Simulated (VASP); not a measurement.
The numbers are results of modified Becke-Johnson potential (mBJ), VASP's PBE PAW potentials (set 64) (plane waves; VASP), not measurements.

The input files of a VASP run:

### POSCAR
```
SiC
1
    3.0213262800     0.0000000000     0.0000000000
    0.0000000000     3.0829860000     0.0000000000
    0.0000000000     0.0000000000     4.3856756089
Si C
2 2
Direct
  0.0000000000   0.0000000000   0.9989173529
  0.5000000000   0.5000000000   0.4989173529
  0.5000000000   0.0000000000   0.2510826471
  0.0000000000   0.5000000000   0.7510826471
```

**INCAR**
```
SYSTEM = SiC
PREC = Accurate
ENCUT = 520
EDIFF = 1E-6
NELM = 200
ALGO = Normal
LREAL = .FALSE.
LASPH = .TRUE.
ISMEAR = 0
SIGMA = 0.05
METAGGA = MBJ
LMIXTAU = .TRUE.
LWAVE = .FALSE.
LCHARG = .FALSE.
LORBIT = 11
ISIF = 0
```

KPOINTS:
```
Automatic mesh
0
Gamma
7 7 5
0 0 0
```

### KPOINTS_OPT
```
k-points along high-symmetry lines
15
Line-mode
Reciprocal
  0.000000   0.000000   0.000000 ! GAMMA
  0.500000   0.500000   0.000000 ! S

  0.000000   0.000000   0.000000 ! GAMMA
  0.000000   0.000000   0.500000 ! Z

  0.000000   0.000000   0.000000 ! GAMMA
  0.500000   0.000000   0.000000 ! X

  0.000000   0.000000   0.000000 ! GAMMA
  0.000000   0.500000   0.000000 ! Y

  0.000000   0.000000   0.000000 ! GAMMA
  0.500000   0.000000   0.500000 ! U

  0.000000   0.000000   0.000000 ! GAMMA
  0.000000   0.500000   0.500000 ! T

  0.500000   0.500000   0.000000 ! S
  0.500000   0.500000   0.500000 ! R

  0.000000   0.000000   0.500000 ! Z
  0.500000   0.500000   0.500000 ! R
```

POTCAR, in this order: Si C (PBE.64 set). Program: vasp_std. Read from the step before: WAVECAR.

Output of the run:

OSZICAR:
```
       N       E                     dE             d eps       ncg     rms          rms(c)
DAV:   1     0.443972897788E+02    0.44397E+02   -0.38416E+00  1152   0.206E+01    0.417E+00
DAV:   2     0.443530773958E+02   -0.44212E-01   -0.16897E+00  1160   0.145E+01    0.319E+00
DAV:   3     0.448365576611E+02    0.48348E+00   -0.29099E-02  1460   0.164E+00    0.194E+00
DAV:   4     0.457551804036E+02    0.91862E+00   -0.38926E-01  1368   0.534E+00    0.122E+00
DAV:   5     0.457888586578E+02    0.33678E-01   -0.51787E-02  1300   0.168E+00    0.983E-01
DAV:   6     0.458989903460E+02    0.11013E+00   -0.58352E-03  1272   0.766E-01    0.685E-01
DAV:   7     0.460630363765E+02    0.16405E+00   -0.99053E-03  1268   0.893E-01    0.112E-01
DAV:   8     0.460963296893E+02    0.33293E-01   -0.10941E-03  1428   0.263E-01    0.534E-02
DAV:   9     0.460884387883E+02   -0.78909E-02   -0.28397E-04  1308   0.150E-01    0.702E-02
DAV:  10     0.461201451622E+02    0.31706E-01   -0.20601E-04  1208   0.165E-01    0.732E-02
DAV:  11     0.461378915450E+02    0.17746E-01   -0.24996E-04  1292   0.148E-01    0.350E-02
DAV:  12     0.461351677154E+02   -0.27238E-02   -0.11153E-05  1400   0.278E-02    0.212E-02
DAV:  13     0.461313635569E+02   -0.38042E-02   -0.33983E-06  1252   0.232E-02    0.139E-02
DAV:  14     0.461324558768E+02    0.10923E-02   -0.10994E-05  1276   0.296E-02    0.104E-02
DAV:  15     0.461306004185E+02   -0.18555E-02   -0.10573E-06   796   0.951E-03    0.417E-03
DAV:  16     0.461304017913E+02   -0.19863E-03   -0.10750E-07   636   0.377E-03    0.299E-03
DAV:  17     0.461298997086E+02   -0.50208E-03   -0.95470E-08   620   0.251E-03    0.173E-03
DAV:  18     0.461295675683E+02   -0.33214E-03   -0.78738E-08   624   0.268E-03    0.828E-04
DAV:  19     0.461293226716E+02   -0.24490E-03   -0.14148E-08   620   0.106E-03    0.269E-04
DAV:  20     0.461291877259E+02   -0.13495E-03   -0.68323E-09   616   0.958E-04    0.146E-04
DAV:  21     0.461291026919E+02   -0.85034E-04   -0.16208E-09   620   0.435E-04    0.102E-04
DAV:  22     0.461290741249E+02   -0.28567E-04   -0.26053E-10   620   0.179E-04    0.596E-05
DAV:  23     0.461290587654E+02   -0.15359E-04   -0.93814E-11   620   0.105E-04    0.251E-05
DAV:  24     0.461290508182E+02   -0.79473E-05   -0.10499E-10   624   0.838E-05    0.131E-05
DAV:  25     0.461290539223E+02    0.31041E-05   -0.26444E-11   616   0.499E-05    0.139E-05
DAV:  26     0.461290563903E+02    0.24680E-05   -0.17703E-12   624   0.197E-05    0.723E-06
DAV:  27     0.461290535538E+02   -0.28365E-05   -0.16034E-12   616   0.138E-05    0.627E-06
DAV:  28     0.461290567781E+02    0.32242E-05   -0.38241E-12   612   0.173E-05    0.254E-06
DAV:  29     0.461290554490E+02   -0.13291E-05    0.73081E-13   612   0.607E-06    0.398E-07
DAV:  30     0.461290559024E+02    0.45336E-06   -0.24125E-14   612   0.350E-06
   1 F= 0.46129056E+02 E0= 0.46129056E+02  d E =-.243244E-17
       N       E                     dE             ncg
       N       E                     dE             ncg
       N       E                     dE             ncg
```

### OUTCAR
```
------------------------ aborting loop because EDIFF is reached ----------------------------------------
  volume of cell :       40.85
      direct lattice vectors                 reciprocal lattice vectors
     3.021326280  0.000000000  0.000000000     0.330980473  0.000000000  0.000000000
     0.000000000  3.082986000  0.000000000     0.000000000  0.324360863  0.000000000
     0.000000000  0.000000000  4.385675609     0.000000000  0.000000000  0.228015040
  FREE ENERGIE OF THE ION-ELECTRON SYSTEM (eV)
  ---------------------------------------------------
  free  energy   TOTEN  =        46.1290559024 eV

  energy  without entropy=       46.1290559024  energy(sigma->0) =       46.12905590

     CMBJ =    1.0000

     CMBJA=   -0.0120

     CMBJB=    1.0230

     CMBJE=    0.5000

    CMBJ =    1.2094

 total charge

# of ion       s       p       d       tot
------------------------------------------
    1        0.625   0.938   0.000   1.564
    2        0.625   0.938   0.000   1.564
    3        0.863   1.738   0.000   2.601
    4        0.863   1.738   0.000   2.601
--------------------------------------------------
tot          2.977   5.353   0.000   8.330
```
(Selected blocks of OUTCAR.)

### OUTCAR
```
 val. band max:        8.1860123923   @ k =   0.0000   0.0000   0.0000

 cond. band min:      10.4454685106   @ k =   0.0000   0.0000   0.0000


 Fermi energy:         8.4665850410

 k-point     1 :       0.0000    0.0000    0.0000
  band No.  band energies     occupation
      1      -7.6198      2.00000
      2      -2.9253      2.00000
      3       0.2158      2.00000
      4       4.7609      2.00000
      5       5.1270      2.00000
      6       7.9465      2.00000
      7       7.9667      2.00000
      8       8.1860      2.00000
      9      10.4455      0.00000
     10      13.4078      0.00000
     11      15.0906      0.00000
     12      15.8913      0.00000

 k-point     2 :       0.1429    0.0000    0.0000
  band No.  band energies     occupation
      1      -7.3480      2.00000
      2      -2.8476      2.00000
      3       0.4319      2.00000
      4       3.8793      2.00000
      5       4.9680      2.00000
      6       7.0232      2.00000
      7       7.4605      2.00000
      8       7.9388      2.00000
      9      11.2154      0.00000
     10      14.8228      0.00000
     11      15.3595      0.00000
     12      16.1108      0.00000

 k-point     3 :       0.2857    0.0000    0.0000
  band No.  band energies     occupation
      1      -6.5513      2.00000
      2      -2.9219      2.00000
      3       0.8995      2.00000
      4       2.5045      2.00000
      5       4.8615      2.00000
      6       5.5521      2.00000
      7       6.1606      2.00000
      8       7.7483      2.00000
      9      12.3431      0.00000
     10      15.8687      0.00000
     11      16.2155      0.00000
     12      16.6987      0.00000

 k-point     4 :       0.4286    0.0000    0.0000
  band No.  band energies     occupation
      1      -5.3065      2.00000
      2      -3.8638      2.00000
      3       1.4628      2.00000
      4       2.8545      2.00000
      5       3.0457      2.00000
      6       4.5170      2.00000
...
```

mBJ is a potential without an energy functional, so only the levels count. The band edges printed above are those of the 7 × 7 × 5 mesh, which misses S. On the lines of KPOINTS_OPT the lowest empty level lies at S, 2.13 eV above the valence band's top, against 2.26 eV at GAMMA. The cell holds two formula units, so zinc blende's X points fold onto GAMMA and S: the small gap at GAMMA is no direct gap of the primitive cell.

The compound is SiC in the zinc blende structure. This cell is a film held at an in-plane strain of -2 % and +0 %.
